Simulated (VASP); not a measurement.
A cell of CsBr (CsCl type) near equilibrium:

```xyz
2
Lattice="4.3865 0.0000 0.0000 0.0000 4.3865 0.0000 0.0000 0.0000 4.3865" Properties=species:S:1:pos:R:3 pbc="T T T"
Cs     0.0000     0.0000     0.0000
Br     2.1932     2.1932     2.1932
```

Computed with PBE GGA, VASP's PBE PAW potentials (set 64) (plane waves; VASP).

Unless said otherwise, spin-orbit coupling is left out, though it shifts the bands of the heavy elements here.

```
run               ΔE (meV/atom)   σxx   σyy   σzz  largest shear component, with its sign (GPa)  largest force (eV/Å)  gap (eV)
----------------  -------------  ----  ----  ----  --------------------------------------------  --------------------  --------
as it is                    0.0  0.06  0.06  0.06                                          0.00                 0.000      4.25
after one change            0.8  0.08  0.07  0.08                                          0.00                 0.043      4.25
```
Stress is in GPa, positive when the cell is compressed; gaps are those on the k-mesh, and 0.00 means metallic.

Q: Name the change that produced these shifts.
(A) atom 1 (Cs) moved by 0.075 Å along y
(B) biaxial strain of +2.0 % in the yz plane
(C) uniaxial strain of +3.0 % along y

A: A, atom 1 (Cs) moved by 0.075 Å along y

The compound is CsBr in the CsCl type structure.
